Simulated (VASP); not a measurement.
# Re in VASP: single point with r2SCAN

Aim: the single point of Re with r2SCAN.

All numbers are computed with VASP 6.6.1; they aren't measurements. Logs are shortened: lines on timing, memory, paths and dates and some standing lists are left out, and cuts for length are marked.

## (1) The cell of the first run

The cell holds a slab with vacuum, 6 atoms: a = 2.760 Å, b = 2.760 Å, c = 27.143 Å, α = 90.00°, β = 90.00°, γ = 120.00°.

## (2) Single point, r2SCAN

POSCAR

```
Re
1.0
    2.7600000000      0.0000000000      0.0000000000
   -1.3800000000      2.3902301144      0.0000000000
    0.0000000000      0.0000000000     27.1435000000
Re
6
Direct
    0.3333333333      0.6666666667      0.2972634007
    0.0000000000      0.0000000000      0.3740405267
    0.3333333333      0.6666666667      0.4589459723
    0.0000000000      0.0000000000      0.5410540277
    0.3333333333      0.6666666667      0.6259594704
    0.0000000000      0.0000000000      0.7027365987
```

INCAR.step1

```
SYSTEM = Re
ALGO = Normal ; DIPOL = 0.5 0.5 0.500
EDIFF = 1E-4 ; ENCUT = 520
GGA = PE ; IDIPOL = 3
ISMEAR = 1 ; LASPH = .True.
LCHARG = .False. ; LDIPOL = .True.
LREAL = .False. ; LWAVE = .True.
NBANDS = 30 ; NELM = 60
PREC = Accurate ; SIGMA = 0.1
```

INCAR.step2

```
SYSTEM = Re
ALGO = Normal ; DIPOL = 0.5 0.5 0.500
EDIFF = 1E-6 ; ENCUT = 520
IDIPOL = 3 ; ISIF = 2
ISMEAR = 1 ; ISTART = 1
LASPH = .True. ; LCHARG = .False.
LDIPOL = .True. ; LMIXTAU = .True.
LREAL = .False. ; LWAVE = .False.
METAGGA = R2SCAN ; NBANDS = 30
NELM = 60 ; PREC = Accurate
SIGMA = 0.1
```

KPOINTS

```
k-points
0
Gamma
  12 12 1
  0 0 0
```

Potentials or basis: VASP PAW PBE potentials, release 64 (Re).

Started as:

```bash
cat potpaw_PBE.64/Re/POTCAR > POTCAR
cp INCAR.step1 INCAR
mpirun -np 1 vasp_std > vasp.out
cp INCAR.step2 INCAR
mpirun -np 1 vasp_std > vasp.out
```

OUTCAR:

```text
SYSTEM = Re
   EDIFF = 1E-6
   ENCUT = 520
   ISIF = 2
   ISMEAR = 1
   ISTART = 1
   LASPH = .True.
   LREAL = .False.
   METAGGA = R2SCAN
   NELM = 60
   PREC = Accurate

 ion  position               nearest neighbor table
   1  0.333  0.667  0.297-   2 2.62   2 2.62   2 2.62
   2  0.000  0.000  0.374-   1 2.62   1 2.62   1 2.62   3 2.80   3 2.80   3 2.80
   3  0.333  0.667  0.459-   4 2.74   4 2.74   4 2.74   2 2.80   2 2.80   2 2.80
   4  0.000  0.000  0.541-   3 2.74   3 2.74   3 2.74   5 2.80   5 2.80   5 2.80
   5  0.333  0.667  0.626-   6 2.62   6 2.62   6 2.62   4 2.80   4 2.80   4 2.80
   6  0.000  0.000  0.703-   5 2.62   5 2.62   5 2.62

  LATTYP: Found a hexagonal cell.
 ALAT       =     2.7600000000
 C/A-ratio  =     9.8346014493

  Lattice vectors:

 A1 = (   2.7600000000,   0.0000000000,   0.0000000000)
 A2 = (  -1.3800000000,   2.3902301144,   0.0000000000)
 A3 = (   0.0000000000,   0.0000000000,  27.1435000000)

Analysis of symmetry for initial positions (statically):
=====================================================================
 Subroutine PRICEL returns:
 Original cell was already a primitive cell.

 Routine SETGRP: Setting up the symmetry group for a
 hexagonal supercell.

 Subroutine GETGRP returns: Found 12 space group operations
 (whereof  6 operations were pure point group operations)
 out of a pool of 24 trial point group operations.

The static configuration has the point symmetry C_3v.
 The point group associated with its full space group is D_3d.

Analysis of symmetry for dynamics (positions and initial velocities):
=====================================================================
 Subroutine PRICEL returns:
 Original cell was already a primitive cell.

 Routine SETGRP: Setting up the symmetry group for a
 hexagonal supercell.

 Subroutine GETGRP returns: Found 12 space group operations
 (whereof  6 operations were pure point group operations)
 out of a pool of 24 trial point group operations.

The dynamic configuration has the point symmetry C_3v.
 The point group associated with its full space group is D_3d.

 Subroutine INISYM returns: Found 12 space group operations
 (whereof  6 operations are pure point group operations),
 and found     1 'primitive' translations

----------------------------------------------------------------------------------------

                                     Primitive cell

  volume of cell :     179.0666

  direct lattice vectors                    reciprocal lattice vectors
     2.760000000  0.000000000  0.000000000     0.362318841  0.209184880  0.000000000
    -1.380000000  2.390230114  0.000000000     0.000000000  0.418369760  0.000000000
     0.000000000  0.000000000 27.143500000     0.000000000  0.000000000  0.036841233

  length of vectors
     2.760000000  2.760000000 27.143500000     0.418369760  0.418369760  0.036841233

  position of ions in fractional coordinates (direct lattice)
     0.333333333  0.666666667  0.297263401
     0.000000000  0.000000000  0.374040527
     0.333333333  0.666666667  0.458945972
     0.000000000  0.000000000  0.541054028
     0.333333333  0.666666667  0.625959470
     0.000000000  0.000000000  0.702736599

  ion indices of the primitive-cell ions
   primitive index   ion index
                 1           1
                 2           2
                 3           3
                 4           4
                 5           5
                 6           6

----------------------------------------------------------------------------------------

 KPOINTS: k-points

Automatic generation of k-mesh.
 Grid dimensions read from file:
 generate k-points for:   12   12    1

 Generating k-lattice:

  Cartesian coordinates                     Fractional coordinates (reciprocal lattice)
     0.030193237  0.017432073  0.000000000     0.083333333  0.000000000  0.000000000
     0.000000000  0.034864147  0.000000000     0.000000000  0.083333333  0.000000000
     0.000000000  0.000000000  0.036841233     0.000000000  0.000000000  1.000000000

  Length of vectors
     0.034864147  0.034864147  0.036841233

  Shift w.r.t. Gamma in fractional coordinates (k-lattice)
     0.000000000  0.000000000  0.000000000

 Subroutine IBZKPT returns following result:
 ===========================================

 Found     19 irreducible k-points:

 Following reciprocal coordinates:
            Coordinates               Weight
  0.000000  0.000000  0.000000      1.000000
  0.083333  0.000000  0.000000      6.000000
  0.166667  0.000000  0.000000      6.000000
  0.250000  0.000000  0.000000      6.000000
  0.333333  0.000000  0.000000      6.000000
  0.416667  0.000000  0.000000      6.000000
[... 11 lines left out ...]
  0.333333  0.250000  0.000000     12.000000
  0.333333  0.333333  0.000000      2.000000
   k-points           NKPTS =     19   k-points in BZ     NKDIM =     19   number of bands    NBANDS=     30
   number of dos      NEDOS =    301   number of ions     NIONS =      6
   total plane-waves  NPLWV = 120960
   dimension x,y,z NGX =    24 NGY =   24 NGZ =  210
   dimension x,y,z NGXF=    48 NGYF=   48 NGZF=  420
   ions per type =               6
   NGX,Y,Z   is equivalent  to a cutoff of  14.46, 14.46, 12.86 a.u.
   NGXF,Y,Z  is equivalent  to a cutoff of  28.91, 28.91, 25.72 a.u.
 SYSTEM =  Re
   PREC   = accura    normal or accurate (medium, high low for compatibility)
   ISTART =      1    job   : 0-new  1-cont  2-samecut
   ICHARG =      0    charge: 1-file 2-atom 10-const
   ISPIN  =      1    spin polarized calculation?
   LNONCOLLINEAR =      F non collinear calculations
   LSORBIT =      F    spin-orbit coupling
   LASPH  =      T    aspherical Exc in radial PAW
   ENCUT  =  520.0 eV  38.22 Ry    6.18 a.u.   5.13  5.13 50.47*2*pi/ulx,y,z
   NELM   =     60;   NELMIN=  2; NELMDL=  0     # of ELM steps
   EDIFF  = 0.1E-05   stopping-criterion for ELM
   LREAL  =      F    real-space projection
   EDIFFG = 0.1E-04   stopping-criterion for IOM
   NSW    =      0    number of steps for IOM
   IBRION =     -1    ionic relax: 0-MD 1-quasi-New 2-CG
   NFREE  =      0    steps in history (QN), initial steepest desc. (CG)
   ISIF   =      2    stress and relaxation
   ISYM   =      2    0-nonsym 1-usesym 2-fastsym
   POTIM  = 0.5000    time-step for ionic-motion
   TEBEG  =    0.0;   TEEND  =   0.0 temperature during run
   PSTRESS=    0.0 pullay stress
   NELECT =      42.0000    total number of electrons
   NUPDOWN=      -1.0000    fix difference up-down
   EMIN   =  10.00;   EMAX   =-10.00  energy-range for DOS
   EFERMI =   0.00;   METHOD = LEGACY
   ISMEAR =     1;   SIGMA  =   0.10  broadening in eV -4-tet -1-fermi 0-gaus
   EFERMI_NEDOS =   21; number of points for ismear=-14 and -15
   IALGO  =     38    algorithm
   IMIX   =      4    mixing-type and parameters
     AMIX     =   0.40;   BMIX     =  1.00
     AMIX_MAG =   1.60;   BMIX_MAG =  1.00
  volume/ion in A,a.u.               =      29.84       201.40
  Fermi-wavevector in a.u.,A,eV,Ry     =   1.009609  1.907884 13.868548  1.019310
  Thomas-Fermi vector in A             =   2.142547
   LORBIT       =      0    0 simple, 1 ext, 2 COOP (PROOUT), +10 PAW based schemes
   METAGGA = R2SCAN    functional components
   LHFCALC =     F    Hartree Fock is set to
   AEXX    =    0.0000 exact exchange contribution
   IVDW    =     0    specifies the selected vdW correction
   LEPSILON=     F    determine dielectric tensor
   LRPA    =     F    only Hartree local field effects (RPA)
 non-spin polarized calculation
 Methfessel and Paxton  Order N= 1 SIGMA  =   0.10
  energy-cutoff  :      520.00
  volume of cell :      179.07
 maximum number of plane-waves:      4850
 NGX is ok and might be reduce to    24
   NGX = 11   NGY = 11   NGZ =101

 number of electron      42.0000000 magnetization

 dipolmoment           0.000000      0.000000      0.000001 electrons x Angstroem

 Free energy of the ion-electron system (eV)
  ---------------------------------------------------
  ext. energy  EPLUGINS =         0.00000000
  ---------------------------------------------------
  free energy    TOTEN  =      -312.40710042 eV

  energy without entropy =     -312.40218913  energy(sigma->0) =     -312.40546333

 E-fermi :   1.2922     XC(G=0):  -8.0593

 val. band max:        1.2911945890   @ k =   0.4167   0.1667   0.0000
 cond. band min:       1.2962452736   @ k =   0.4167   0.0000   0.0000
 fundamental gap:      0.0050506846
 Fermi energy:         1.2921812192

 k-point     1 :       0.0000    0.0000    0.0000
  band No.  band energies     occupation
      1      -8.6181      2.00000
      2      -7.9337      2.00000
      3      -6.8288      2.00000
      4      -5.8070      2.00000
      5      -5.5266      2.00000
      6      -5.4877      2.00000
[... 22 lines left out ...]
     29       2.7212     -0.00000
     30       3.5778      0.00000

 k-point     2 :       0.0833    0.0000    0.0000
  band No.  band energies     occupation
      1      -8.3257      2.00000
      2      -7.6481      2.00000
      3      -6.5466      2.00000
      4      -5.5112      2.00000
      5      -5.2299      2.00000
      6      -5.2050      2.00000
[... 22 lines left out ...]
     29       2.6715     -0.00000
     30       3.5034      0.00000

 k-point     3 :       0.1667    0.0000    0.0000
  band No.  band energies     occupation
      1      -7.5135      2.00000
      2      -6.8740      2.00000
      3      -5.8123      2.00000
      4      -4.7535      2.00000
      5      -4.4910      2.00000
      6      -4.4621      2.00000
[... 517 lines left out ...]
     29       5.3243      0.00000
     30       5.4986      0.00000

 k-point    19 :       0.3333    0.3333    0.0000
  band No.  band energies     occupation
      1      -3.8273      2.00000
      2      -3.5025      2.00000
      3      -3.2085      2.00000
      4      -3.2085      2.00000
      5      -2.9424      2.00000
      6      -2.9424      2.00000
[... 22 lines left out ...]
     29       4.9635      0.00000
     30       4.9635      0.00000

------------------------ aborting loop because EDIFF is reached ----------------------------------------

 vacuum level on the upper side and lower side of the slab       (xc-potential included)        -0.084        -0.084

  FORCE on cell =-STRESS in cart. coord.  units (eV):
  Direction    XX          YY          ZZ          XY          YZ          ZX
  --------------------------------------------------------------------------------------
  -------------------------------------------------------------------------------------
  Total       -2.8037046     -2.8037046     -1.8924688      0.0000000      0.0000000      0.0000000
  in kB      -25.0858138    -25.0858138    -16.9326393      0.0000000      0.0000000      0.0000000
  external PRESSURE =     -22.3680889 kB  Pullay stress =       0.0000000 kB

 VOLUME and BASIS-vectors are now :
 -----------------------------------------------------------------------------
  energy-cutoff  :      520.00
  volume of cell :      179.07
      direct lattice vectors                 reciprocal lattice vectors
     2.760000000  0.000000000  0.000000000     0.362318841  0.209184880  0.000000000
    -1.380000000  2.390230114  0.000000000     0.000000000  0.418369760  0.000000000
     0.000000000  0.000000000 27.143500000     0.000000000  0.000000000  0.036841233

 POSITION                                       TOTAL-FORCE (eV/Angst)
 -----------------------------------------------------------------------------------
     -0.00000      1.59349      8.06877        -0.000000     -0.000000      0.031253
      0.00000      0.00000     10.15277        -0.000000     -0.000000     -0.052035
     -0.00000      1.59349     12.45740        -0.000000     -0.000000      0.812421
      0.00000      0.00000     14.68610        -0.000000      0.000000     -0.812421
     -0.00000      1.59349     16.99073         0.000000     -0.000000      0.052035
      0.00000      0.00000     19.07473        -0.000000      0.000000     -0.031253
 -----------------------------------------------------------------------------------
    total drift:                                0.000000     -0.000000      0.000052

  FREE ENERGIE OF THE ION-ELECTRON SYSTEM (eV)
  ---------------------------------------------------
  free  energy   TOTEN  =      -312.4071004238 eV

  energy  without entropy=     -312.4021891321  energy(sigma->0) =     -312.40546333

 vacuum level on the upper side and lower side of the slab         6.104         6.104
```

It took 9.8 min on 1 thread of Intel Xeon 6975P-C (Granite Rapids), shared host; peak memory 0.41 GiB.

Results:

```
Free energy            : -312.4071 eV
Largest force          : 0.812 eV/Å
Band gap on the k mesh : zero (bands 21 and 22 overlap by 2.49 eV)
```

Forces on the atoms (eV/Å):
```
Re   0.000  0.000  0.031
Re   0.000  0.000 -0.052
Re   0.000  0.000  0.812
Re   0.000  0.000 -0.812
Re   0.000  0.000  0.052
Re   0.000  0.000 -0.031
```

Levels at points of the mesh, in eV from the Fermi level:
| k point | band 17 | band 18 | band 19 | band 20 | band 21 | band 22 | band 23 | band 24 | band 25 | band 26 |
| --- | --- | --- | --- | --- | --- | --- | --- | --- | --- | --- |
| (0.00, 0.00, 0.00) | -1.35 | -1.35 | -1.16 | -1.04 | -1.04 | -0.81 | -0.81 | 0.33 | 0.78 | 0.78 |
| (0.50, 0.00, 0.00) | -0.17 | -0.10 | 0.41 | 1.36 | 1.67 | 1.99 | 3.20 | 3.34 | 3.83 | 4.16 |

Caveat: the PAW data sets were made with another functional, which shifts forces and pressure a little; spin-orbit coupling is left out, which moves the levels of the heavy elements.
